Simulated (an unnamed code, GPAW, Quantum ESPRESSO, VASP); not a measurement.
**BaSn (Cmcm, 4 atoms in the cell) computed with different codes at matched settings**

Self-consistent single point.

```
CELL_PARAMETERS angstrom
      2.68307    -6.36291     0.00000
      2.68307     6.36291     0.00000
      0.00000     0.00000     4.71514
ATOMIC_POSITIONS crystal
  Ba 0.13558 0.86442 0.25000
  Ba 0.86442 0.13558 0.75000
  Sn 0.42794 0.57206 0.25000
  Sn 0.57206 0.42794 0.75000
```

Shared settings, as the unnamed code writes them: kpoints.mp_grid.grid = 5 5 5; scf.occupations.method = fermi_dirac; scf.occupations.width = 0.05 eV. Potentials and cutoffs stand in the table.

| code | model | pressure (GPa) | largest force (eV/Å) | cutoff |
|---|---|---|---|---|
| unnamed code | LDA (PW92), PAW files made with PBE | -2.62 | 0.098 | default |
| VASP | LDA (PZ), VASP's LDA PAW potentials (set 64) | -2.52 | 0.098 | 300 eV |
| GPAW | LDA (Perdew-Wang 92), GPAW PAW datasets LDA (gpaw-data 1.0.1) | -2.56 | 0.110 | 550 eV |
| Quantum ESPRESSO | LDA (PZ), GBRV 1.5 ultrasoft (LDA) pseudopotentials | -2.63 | 0.095 | 40 Ry |

Size of the force on each atom (eV/Å): Sizes of forces hide their directions.

```
code                Ba1    Ba2    Sn3    Sn4
----------------  -----  -----  -----  -----
unnamed           0.098  0.098  0.093  0.093
VASP              0.068  0.068  0.098  0.098
GPAW              0.077  0.077  0.110  0.110
Quantum ESPRESSO  0.090  0.090  0.095  0.095
```

The spread over the programs that give each value: pressure within 0.11 GPa; largest force within 0.015 eV/Å.

The unnamed code's pressure is given at a fixed set of plane waves, as the other plane-wave codes print theirs. The same LDA comes in different parametrisations, which differ slightly.

VASP's run is marked for a possible Pulay error in its stress at this cutoff; no cutoff test was made.

The starting cell comes from a database of computed structures (which also holds hypothetical and non-ambient phases and stackings), without a prior relaxation at this level.

Left out of this page: CP2K, Elk, FLEUR and SIESTA (not drawn, or without a comparable value).

Keys are those of the unnamed code.
